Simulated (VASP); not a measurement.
Output of a VASP run:

### OSZICAR
```
       N       E                     dE             d eps       ncg     rms          rms(c)
DAV:   1     0.920850181526E+02    0.92085E+02   -0.12334E+04 16304   0.226E+03
DAV:   2     0.798791535235E-01   -0.92005E+02   -0.90807E+02 16328   0.292E+02
DAV:   3    -0.241841568928E+01   -0.24983E+01   -0.24945E+01 20216   0.595E+01
DAV:   4    -0.242523185481E+01   -0.68162E-02   -0.68159E-02 18624   0.314E+00
DAV:   5    -0.242524211995E+01   -0.10265E-04   -0.10265E-04 19432   0.101E-01    0.411E+00
DAV:   6    -0.222415221569E+01    0.20109E+00   -0.99211E-01 16360   0.222E+01    0.308E+00
DAV:   7    -0.221502217924E+01    0.91300E-02   -0.29962E-02 20240   0.322E+00    0.158E+00
DAV:   8    -0.221052868468E+01    0.44935E-02   -0.17704E-03 21496   0.717E-01    0.464E-02
DAV:   9    -0.221053348514E+01   -0.48005E-05   -0.25430E-04 22336   0.244E-01    0.336E-02
DAV:  10    -0.221053609836E+01   -0.26132E-05   -0.25282E-05 17296   0.703E-02    0.292E-03
DAV:  11    -0.221053586526E+01    0.23310E-06   -0.14392E-07 16992   0.490E-03    0.174E-03
DAV:  12    -0.221053551509E+01    0.35017E-06   -0.30492E-08  9800   0.356E-03    0.105E-04
DAV:  13    -0.221053551306E+01    0.20318E-08   -0.83805E-09  9264   0.941E-04
   1 F= -.22105355E+01 E0= -.22103820E+01  d E =-.460539E-03
```

OUTCAR:
```
------------------------ aborting loop because EDIFF is reached ----------------------------------------
  FORCE on cell =-STRESS in cart. coord.  units (eV):
  Direction    XX          YY          ZZ          XY          YZ          ZX
  --------------------------------------------------------------------------------------
  Total        0.1237866      0.1211632      0.0704475     -0.0084152      0.0000000      0.0000000
  in kB        6.6124910      6.4723555      3.7631953     -0.4495255      0.0000000      0.0000000
  external PRESSURE =       5.6160140 kB  Pullay stress =       0.0000000 kB
  volume of cell :       29.99
      direct lattice vectors                 reciprocal lattice vectors
     1.335653705 -2.313420510  0.000000000     0.374348529 -0.216130184  0.000000000
     1.335653705  2.313420510  0.000000000     0.374348529  0.216130184  0.000000000
     0.000000000  0.000000000  4.853339609     0.000000000  0.000000000  0.206043690
 POSITION                                       TOTAL-FORCE (eV/Angst)
 -----------------------------------------------------------------------------------
      1.33565      0.77114      1.21333        -0.029768     -0.001789     -0.000000
      1.28565     -0.77114      3.64000         0.029768      0.001789      0.000000
 -----------------------------------------------------------------------------------
    total drift:                                0.000113      0.000119      0.000001
  FREE ENERGIE OF THE ION-ELECTRON SYSTEM (eV)
  ---------------------------------------------------
  free  energy   TOTEN  =        -2.2105355131 eV

  energy  without entropy=       -2.2100749739  energy(sigma->0) =       -2.21038200
```
(Selected blocks of OUTCAR.)

**POSCAR**
```
Zn
1
    1.3356537050    -2.3134205098     0.0000000000
    1.3356537050     2.3134205098    -0.0000000000
    0.0000000000    -0.0000000000     4.8533396089
Zn
2
Direct
  0.3333330000   0.6666670000   0.2500000000
  0.6479495735   0.3146155735   0.7500000000
```

Q: Reconstruct the remaining input files.

A: This is not unique; one that fits is the input of the run itself, PBE GGA, plane waves, VASP's PBE PAW potentials (set 64).

File KPOINTS:
```
kpoints
0
Gamma
  14 14 8
0 0 0
```

INCAR:
```
SYSTEM = Zn
PREC = Accurate
ENCUT = 480
EDIFF = 1E-7
NELM = 100
ALGO = Normal
LREAL = .FALSE.
LASPH = .TRUE.
ISMEAR = 1
SIGMA = 0.1
GGA = PE
LMAXMIX = 4
LWAVE = .FALSE.
LCHARG = .FALSE.
ISIF = 2
```

POTCAR, in this order: Zn (PBE.64 set). Program: vasp_std.

The compound is Zn in the hcp structure. This cell was strained or had an atom moved on purpose.
